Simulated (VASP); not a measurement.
Wanted: the native input for a VASP 6.6.1 run.

```yaml
Task: relaxation of cell and atoms
Functional: PBEsol
Potentials_or_basis: VASP PAW PBE potentials, release 64 (Ca_sv, Be, B, C)
Cutoff: 600 eV
k_mesh: 7 × 7 × 4
Occupations: fermi-dirac, width 0.05 eV
Spin: no spin polarisation
Further_INCAR_settings: ALGO = Fast; EDIFF = 1e-06; IBRION = 2; EDIFFG = -0.005; NSW = 60; ISIF = 3
```

The structure of CaBeBC lies in POSCAR:

```
CaBeBC
1.0
    3.3087300000      0.0000000000      0.0000000000
   -1.6543600000      2.8654400000      0.0000000000
    0.0000000000      0.0000000000      5.1304400000
Ca Be B C
1 1 1 1
Direct
    0.3333300000      0.6666700000      0.5285500000
    0.0000000000      0.0000000000      0.9787300000
    0.6666700000      0.3333300000      0.1480200000
    0.6666700000      0.3333300000      0.8683300000
```

The cell was built by a generator and needn't be a form met in nature.

The input as run:

INCAR

```
SYSTEM = CaBeBC
PREC = Accurate ; ENCUT = 600
EDIFF = 1E-6 ; ISMEAR = -1
SIGMA = 0.05 ; LREAL = .FALSE.
LASPH = .TRUE. ; NELM = 100
ALGO = Fast ; ISIF = 3
LWAVE = .FALSE. ; LCHARG = .FALSE.
GGA = PS ; IBRION = 2
NSW = 60 ; EDIFFG = -0.005
```

KPOINTS

```
Automatic mesh
0
G
  7 7 4
  0 0 0
```

Potentials or basis: VASP PAW PBE potentials, release 64 (Ca_sv, Be, B, C).

Launch:

```sh
$ cat potpaw_PBE.64/Ca_sv/POTCAR potpaw_PBE.64/Be/POTCAR potpaw_PBE.64/B/POTCAR potpaw_PBE.64/C/POTCAR > POTCAR
$ mpirun -np 1 vasp_std > vasp.out
```

Results of the run:

The relaxed volume is 11.88 Å³/atom and the relaxed cell is a = 3.281 Å, b = 3.281 Å, c = 5.097 Å, α = 90.00°, β = 90.00°, γ = 120.00°. The space group after relaxing (to 0.05 Å) is P3m1 (No. 156) and the energy gained by relaxing is 2.2 meV/atom. The ionic steps are 12, the pressure after relaxing is 0.0 GPa and the largest force after relaxing is 0.005 eV/Å. The band gap on the k mesh is none (metal or under the smearing width).

Caveat: the PAW data sets were made with another functional, which shifts forces and pressure a little.

Wall time 3.5 min on 1 thread of Intel(R) Xeon(R) Platinum 8488C (Sapphire Rapids) (shared host), peak memory 0.23 GiB.
